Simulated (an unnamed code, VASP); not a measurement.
**BaO in two plane-wave programs**

Wanted: the spread between two codes on one cell, functional and k mesh. The cell is generated by rule, not measured, and may not be a known phase. The cell is taken from a series of runs on this material, whose earlier steps may have relaxed, scaled, displaced or heated it; both programs get it as it stands.

Method: plane waves, with VASP 6.6.1 beside it; LDA, in the unnamed code.

### Step 1. The structure

Symmetry: I4/mmm, No. 139, tetragonal system. The conventional cell has a = 3.896 Å, b = 3.896 Å, c = 5.384 Å, α = 90.00°, β = 90.00°, γ = 90.00°. O has 6 Ba at 2.69 to 2.75 Å nearest. Nearest to Ba lie 6 O at 2.69 to 2.75 Å. Farther neighbours and most contacts between anions are not listed.

Structure file:

```xyz
4
Lattice="3.8960 0.0000 0.0000 0.0000 3.8960 0.0000 0.0000 0.0000 5.3842" Properties=species:S:1:pos:R:3 pbc="T T T"
O     0.0000    0.0000    0.0000
O     1.9480    1.9480    2.6921
Ba    1.9480    1.9480    0.0000
Ba    0.0000    0.0000    2.6921
```

### Step 2. VASP: single point, LDA

A single point takes one fixed geometry, so differences don't come from the geometry; what else differs is listed under the comparison.

Lines of VASP's logs that name or quote its potential files are left out.

INCAR reads:

```
PREC = Accurate
ENCUT = 520
EDIFF = 1E-6
ISMEAR = 0
SIGMA = 0.01
LREAL = False
LASPH = True
NELM = 100
ALGO = Normal
ISIF = 2
LWAVE = False
LCHARG = False
NBANDS = 24
```

POSCAR reads:

```
BaO
1.0
    3.8960000000      0.0000000000      0.0000000000
    0.0000000000      3.8960000000      0.0000000000
    0.0000000000      0.0000000000      5.3842267047
O Ba
2 2
Direct
    0.0000000000      0.0000000000      0.0000000000
    0.5000000000      0.5000000000      0.5000000000
    0.5000000000      0.5000000000      0.0000000000
    0.0000000000      0.0000000000      0.5000000000
```

KPOINTS reads:

```
Automatic mesh
0
Gamma
  6 6 4
```

The projector-augmented-wave data sets are O and Ba_sv (LDA family, release 64).

On the command line:

```sh
$ mpirun -np 1 vasp_std > vasp.out
```

Numbers of over 12 decimals in the logs are rounded to 6 here.

The program printed:

```text
[banner, memory and clock lines left out]
POSCAR found type information on POSCAR O Ba
 POSCAR found :  2 types and       4 ions
 LDA part: xc-table for (Slater(with rela. corr.)+CA(PZ))
 , standard interpolation
 POSCAR, INCAR and KPOINTS ok, starting setup
 FFT: planning ... GRIDC
 FFT: planning ... GRID_SOFT
 FFT: planning ... GRID
 WAVECAR not read
 entering main loop
N       E                     dE             d eps       ncg     rms          rms(c)
DAV:   1     0.183139663114E+03    0.18314E+03   -0.15245E+04  1440   0.123E+03
DAV:   2    -0.218240153622E+02   -0.20496E+03   -0.18774E+03  2168   0.245E+02
DAV:   3    -0.312029674434E+02   -0.93790E+01   -0.92792E+01  1904   0.535E+01
DAV:   4    -0.313930849505E+02   -0.19012E+00   -0.19008E+00  2024   0.648E+00
DAV:   5    -0.313943767300E+02   -0.12918E-02   -0.12918E-02  1848   0.513E-01    0.136E+01
DAV:   6    -0.266999669687E+02    0.46944E+01   -0.25318E+01  1680   0.276E+01    0.931E+00
DAV:   7    -0.263158528028E+02    0.38411E+00   -0.24905E+00  1696   0.860E+00    0.344E+00
DAV:   8    -0.262103663090E+02    0.10549E+00   -0.26232E-01  1552   0.341E+00    0.110E+00
DAV:   9    -0.262078292155E+02    0.25371E-02   -0.17983E-02  2328   0.737E-01    0.316E-01
DAV:  10    -0.262082832264E+02   -0.45401E-03   -0.24331E-03  1624   0.327E-01    0.895E-02
DAV:  11    -0.262080654881E+02    0.21774E-03   -0.59225E-04  1712   0.151E-01    0.166E-02
DAV:  12    -0.262080698825E+02   -0.43944E-05   -0.41316E-05  1664   0.395E-02    0.133E-02
DAV:  13    -0.262080671421E+02    0.27404E-05   -0.14814E-05  1856   0.226E-02    0.368E-03
DAV:  14    -0.262080672991E+02   -0.15693E-06   -0.13537E-06  1096   0.636E-03
   1 F= -.26208067E+02 E0= -.26208067E+02  d E =-.105781E-67
```

From OUTCAR (step 2):

```text
 ion  position               nearest neighbor table
   1  0.000  0.000  0.000-   4 2.69   4 2.69   3 2.75   3 2.75   3 2.75   3 2.75
   2  0.500  0.500  0.500-   3 2.69   3 2.69   4 2.75   4 2.75   4 2.75   4 2.75
   3  0.500  0.500  0.000-   2 2.69   2 2.69   1 2.75   1 2.75   1 2.75   1 2.75   4 3.85   4 3.85
                             4 3.85   4 3.85   4 3.85   4 3.85   4 3.85   4 3.85
   4  0.000  0.000  0.500-   1 2.69   1 2.69   2 2.75   2 2.75   2 2.75   2 2.75   3 3.85   3 3.85
                             3 3.85   3 3.85   3 3.85   3 3.85   3 3.85   3 3.85

   2 primitive cells build up your supercell.

   2 primitive cells build up your supercell.

----------------------------------------------------------------------------------------

  volume of cell :      40.8631

  direct lattice vectors                    reciprocal lattice vectors
    -1.948000000 -1.948000000 -2.692113352     0.000000000 -0.256673511 -0.185727692
     1.948000000  1.948000000 -2.692113352     0.256673511  0.000000000 -0.185727692
     1.948000000 -1.948000000  2.692113352     0.256673511 -0.256673511  0.000000000

 Following reciprocal coordinates:
            Coordinates               Weight
  0.000000  0.000000  0.000000      1.000000
  0.166667  0.000000  0.000000      4.000000
  0.333333  0.000000  0.000000      4.000000
  0.500000  0.000000  0.000000      2.000000
  0.166667  0.166667  0.000000      4.000000
  0.333333  0.166667  0.000000      8.000000
  0.500000  0.166667  0.000000      4.000000
[...]
10      -8.5094      2.00000
     11       0.1301      2.00000
     12       0.1321      2.00000
     13       0.6548      2.00000
     14       0.9074      2.00000
     15       0.9205      2.00000
     16       1.1100      2.00000
     17       5.5492      0.00000
     18       6.4613      0.00000
     19       6.9249      0.00000
     20       7.7045      0.00000
     21       8.7488      0.00000
     22       8.8981      0.00000
     23       9.5915      0.00000
     24      10.1530      0.00000

 k-point    17 :       0.5000    0.1667    0.2500
  band No.  band energies     occupation
      1     -23.6163      2.00000
      2     -23.6163      2.00000
      3     -13.6712      2.00000
      4     -13.6712      2.00000
      5      -9.0587      2.00000
      6      -9.0587      2.00000
      7      -8.8007      2.00000
      8      -8.8007      2.00000
      9      -8.6248      2.00000
     10      -8.6248      2.00000
     11       0.2551      2.00000
     12       0.2551      2.00000
     13       0.5619      2.00000
     14       0.5619      2.00000
     15       0.7806      2.00000
     16       0.7806      2.00000
     17       5.8756      0.00000
     18       5.8756      0.00000
     19       7.9226      0.00000
     20       7.9226      0.00000
     21       9.5926      0.00000
     22       9.5926      0.00000
     23       9.8529      0.00000
     24       9.8529      0.00000

 k-point    18 :       0.3333    0.3333    0.2500
  band No.  band energies     occupation
      1     -23.6356      2.00000
      2     -23.5587      2.00000
      3     -13.5326      2.00000
      4     -13.4943      2.00000
      5      -9.7414      2.00000
      6      -9.2018      2.00000
      7      -9.0188      2.00000
      8      -8.9347      2.00000
      9      -8.6980      2.00000
     10      -8.6033      2.00000
     11       0.4678      2.00000
     12       0.6581      2.00000
     13       0.8038      2.00000
     14       0.9225      2.00000
     15       1.3352      2.00000
     16       1.5487      2.00000
     17       4.8059      0.00000
     18       5.5692      0.00000
     19       7.7751      0.00000
     20       8.0478      0.00000
     21       9.1421      0.00000
     22       9.1831      0.00000
     23       9.8658      0.00000
     24      10.4633      0.00000

 k-point    19 :       0.5000    0.3333    0.2500
  band No.  band energies     occupation
      1     -23.5749      2.00000
      2     -23.5749      2.00000
      3     -13.4743      2.00000
      4     -13.4743      2.00000
      5      -9.6796      2.00000
      6      -9.6796      2.00000
      7      -8.9878      2.00000
      8      -8.9878      2.00000
      9      -8.7426      2.00000
     10      -8.7426      2.00000
     11       0.8430      2.00000
     12       0.8430      2.00000
     13       1.0996      2.00000
     14       1.0996      2.00000
     15       1.3085      2.00000
     16       1.3085      2.00000
     17       4.8112      0.00000
     18       4.8112      0.00000
     19       8.5196      0.00000
     20       8.5196      0.00000
     21       9.0217      0.00000
     22       9.0217      0.00000
     23      10.5462      0.00000
     24      10.5462      0.00000

 [... further k-points ...]

------------------------ aborting loop because EDIFF is reached ----------------------------------------

  FORCE on cell =-STRESS in cart. coord.  units (eV):
  Direction    XX          YY          ZZ          XY          YZ          ZX
  --------------------------------------------------------------------------------------
  augment    -1.89272    -1.89272    -1.75034    -0.00000    -0.00000     0.00000
  -------------------------------------------------------------------------------------
  Total       -0.1227913     -0.1227913      1.3154753      0.0000000     -0.0000000     -0.0000000
  in kB       -2.4072271     -2.4072271     25.7888551      0.0000000     -0.0000000     -0.0000000
  external PRESSURE =       6.9914670 kB  Pullay stress =       0.0000000 kB

 VOLUME and BASIS-vectors are now :
 -----------------------------------------------------------------------------
  energy-cutoff  :      520.00
  volume of cell :       81.73
      direct lattice vectors                 reciprocal lattice vectors
     3.896000000  0.000000000  0.000000000     0.256673511  0.000000000  0.000000000
     0.000000000  3.896000000  0.000000000     0.000000000  0.256673511  0.000000000
     0.000000000  0.000000000  5.384226705     0.000000000  0.000000000  0.185727692

 POSITION                                       TOTAL-FORCE (eV/Angst)
 -----------------------------------------------------------------------------------
      0.00000      0.00000      0.00000        -0.000000     -0.000000     -0.000000
      1.94800      1.94800      2.69211         0.000000      0.000000      0.000000
      1.94800      1.94800      0.00000        -0.000000     -0.000000      0.000000
      0.00000      0.00000      2.69211        -0.000000     -0.000000     -0.000000
 -----------------------------------------------------------------------------------
    total drift:                                0.000000      0.000000      0.000000

  FREE ENERGIE OF THE ION-ELECTRON SYSTEM (eV)
  ---------------------------------------------------
  free  energy   TOTEN  =       -26.2080672991 eV

  energy  without entropy=      -26.2080672991  energy(sigma->0) =      -26.20806730

[... 5 further parts left out ...]
```

The run ends at a pressure of 0.70 GPa.

### Step 3. The unnamed code: single point, LDA

The unnamed code runs on its default PAW (the set named soft_2) files.

The same cell, functional (in two slightly different forms) and mesh now go to the unnamed code, which takes its cutoff from its data sets.

input.yaml reads:

```yaml
crystal:
  lattice:
    - [3.896, 0.0, 0.0]
    - [0.0, 3.896, 0.0]
    - [0.0, 0.0, 5.3842267047]
  atoms:
    - { symbol: O, position: [0.0, 0.0, 0.0] }
    - { symbol: Ba, position: [0.5, 0.5, 0.0] }
    - { symbol: O, position: [0.5, 0.5, 0.5] }
    - { symbol: Ba, position: [0.0, 0.0, 0.5] }
kpoints:
  mp_grid: { grid: [6, 6, 4] }
  band_path: { path: [VBM, CBM], npoints: 24 }
scf:
  occupations: { method: fixed }
  max_iter: 120
hamiltonian:
  xc: lda
output:
  eigenvalues: true
checkpoint:
  write: BaO.run
  compress: false
  write_wavefunctions: false
```

On the command line:

```sh
$ dft run input.yaml --threads 4 --pin off --max-ram 16384MiB --backend cpu --events-out ev --progress --plain --runs-dir out
```

The program printed:

```text
Engine: dft, aarch64-unknown-linux-gnu
Pseudopotentials: kind: paw
Pseudopotential: O, paw, valence charge 6, recommended cutoff 420 eV (normal), O.paw
Pseudopotential: Ba, paw, valence charge 10, recommended cutoff 420 eV (normal), Ba.paw
Functional definition: SPW92
  exchange = slater_x
  correlation = pw_c
Crystal: 4 atoms, lattice volume = 81.726 Å³
Basis set: ecut = 420 eV, 1609 PW (Γ)
Bands: 20, of which v1, the nominal top of the filled ones, is band 16 counted from 1 (15 counted from 0)
Symmetry: 32 space group operations
Space group: I4/mmm (ITA 139), of the structure as read, at distance tolerance 4.3e-5 Å
k-points: 30 of 144
Non-local potential: O, projectors of the file, l = 0: 2, l = 1: 2, l = 2: 1
Non-local potential: Ba, projectors of the file, l = 0: 3, l = 1: 2, l = 2: 2, l = 3: 2
PAW form: soft (Blöchl's): semilocal exchange-correlation on the pseudo side does not see the compensation charge
PAW frozen core: O, regenerated for the run's functional, and the local potential with it (the file was generated under x = pbe(κ = 0.804, μ = 0.219515), c = pbe(β = 0.066725))
PAW frozen core: Ba, regenerated for the run's functional, and the local potential with it (the file was generated under x = pbe(κ = 0.804, μ = 0.219515), c = pbe(β = 0.066725))
PAW one-centre angular grid: O, 110 points (default); XC on 64 Gauss nodes
PAW one-centre angular grid: Ba, 194 points (default); XC on 64 Gauss nodes
Initial density: superposition of atomic densities (neutral atoms: chi_scale 0, normalization atom), corrected by the library's trained network
Initial wavefunctions: pseudopotential atomic-orbital guess
Functional: x = slater, c = lda
SCF iter   1: F=—  HF=-12675.228472 eV  |F-HF|=—  |Δ(HF+E_count)|=         —  Δρ=1.49e-2  dr2=1.99e-1  ethr=1.77e-3  ⟨swp⟩=4.5  Hψ=2820  notcnv=0  defer=52
preconditioner: auto → Resta (q_TF=auto, 2.334 Å⁻¹)  ε∞=4.4  [insulator: Δε(μ)=1.351 eV  Ē_g=11.827 eV  n_scr=18 (ndim 8)  ℏωp=21.7 eV  f_vac=0.000  ε∞_Penn≈4.4]
SCF iter   2: F=—  HF=-12675.194906 eV  |F-HF|=—  |Δ(HF+E_count)|=   3.36e-2  Δρ=8.37e-3  dr2=3.54e-2  ethr=6.22e-4  ⟨swp⟩=2.2  Hψ=1152  notcnv=0  defer=56
SCF iter   3: F=—  HF=-12675.187043 eV  |F-HF|=—  |Δ(HF+E_count)|=   7.86e-3  Δρ=1.89e-3  dr2=1.80e-3  ethr=1.11e-4  ⟨swp⟩=2.0  Hψ=963  notcnv=0  defer=54
SCF iter   4: F=—  HF=-12675.186565 eV  |F-HF|=—  |Δ(HF+E_count)|=   4.78e-4  Δρ=2.31e-4  dr2=3.72e-5  ethr=5.63e-6  ⟨swp⟩=2.7  Hψ=902  notcnv=0  defer=56
SCF iter   5: F=—  HF=-12675.186565 eV  |F-HF|=—  |Δ(HF+E_count)|=   3.08e-8  Δρ=4.55e-5  dr2=1.24e-6  ethr=1.16e-7  ⟨swp⟩=2.3  Hψ=1017  notcnv=0  defer=12
SCF iter   6: F=-12675.186566 eV  HF=-12675.186566 eV  |F-HF|=1.26e-8  |Δ(HF+E_count)|=   3.80e-7  Δρ=4.36e-6  dr2=1.11e-8  ethr=3.13e-10  ⟨swp⟩=5.6  Hψ=2714  notcnv=0
SCF 1 converged in 6 iterations: F = -12675.186566 eV  dr2 = 1.11e-8
  greatest PAW one-centre occupation: 0.956 electrons in one spin orbital (limit 2), on the Ba atom at site 3 (counted from 0), in its partial waves of l = 0
NSCF: frozen V_eff on 40 k-points
NSCF: frozen V_eff on 40 k-points
[...]
SCF converged after 6 iterations
Free energy (F): -12675.186566 eV
Harris-Foulkes:  -12675.186566 eV  (|F-HF|=1.26e-8)
Internal energy: -12675.186566 eV  (E = F + TS)
E sigma→0 (E₀):  -12675.186566 eV
Fermi energy:    8.848442 eV
--- Per-component energies (eV) ---
  E_band       = -23.670543
  E_kinetic    = 689.118554
  E_local      = -1095.003978  (includes V_loc(G=0)·N_el)
  E_nonlocal   = 220.262228
  E_hartree    = 387.565907
  E_xc         = -482.835369
  E_vxc        = -463.404738  (∫ρ·V_xc dr)
  E_paw        = -10408.809919  (= ΣΔE_a)
  E_vpaw       = -149.779728  (= ΣTr[D̂ρ^β])
  E_aug_tail   = 0.004877  (compensation charges beyond the density's cutoff)
  E_ewald      = -1986.247742
  E_core_change = 0.758874  (= ΣΔE_core)
  E_smearing   = -0.000000  (= −TS)
  E_closure    = -0.000000  (closes the sum)
  Σ components = -12675.186566   (vs F -12675.186566, Δ=0.00e0)
--- Band table (eV; the first three rows and the last of 30) ---
  k-point 0: bands = [... 12 lower, 8.2456, 8.4260, 8.4260, 8.8484, 10.4512, 12.2457, 13.3400, 13.3400]
  k-point 1: bands = [... 12 lower, 8.1054, 8.1231, 8.3358, 8.3358, 10.7174, 12.6563, 12.8846, 13.9954]
  k-point 2: bands = [... 12 lower, 8.1727, 8.1727, 8.1727, 8.1727, 11.4924, 11.4924, 13.8742, 13.8742]
  k-point 29: bands = [... 12 lower, 8.4075, 8.4075, 8.4075, 8.4075, 13.2682, 13.2682, 13.2682, 13.2682]
```

It took 2.8 s on 4 threads of Arm Neoverse V1, shared host; peak memory 0.35 GiB.

### Step 4. Differences

Known differences besides the potentials themselves: the two LDA forms differ slightly; fixed occupations in the unnamed code, narrow Gaussian smearing in VASP; the cutoff is 420 eV in the unnamed code and 520 eV in VASP; VASP's log shows a relativistic correction to its local exchange, the unnamed code's none. Total energies have different zeros and are not compared.

The two programs side by side:

| quantity | unnamed code | VASP | difference |
| --- | --- | --- | --- |
| gap on the k mesh (eV) | 1.603 | 1.512 | +0.091 |

A gap on the mesh is an upper bound, since the band edges may lie between its points.

### Step 5. Outcome

| Item | Value |
| --- | --- |
| difference in gap on the k mesh (single point, LDA) | 0.091 eV |

**Reading.** The difference in gap on the k mesh is 0.091 eV (single point, LDA), beyond the 0.08 eV picked in this series as the mark of a large difference. What causes the difference of the single point, LDA pair stays open here. How closely two codes agree says nothing of how well the functional describes the real material.

[Lines on the potential files, build, host, timing and source positions are cut from VASP's logs without a mark.]

[Logs are printed without paths, hosts, clocks, repeated set-up lines and the standing remarks that a program may print on its own settings, such as how far it seeks lower states.]

[Hosts, paths, dates, database ids (printed as entryN), source tags and the programs' standing remarks are cut or masked in the printed files.]

[VASP runs that did not converge can be left out without a line of their own.]
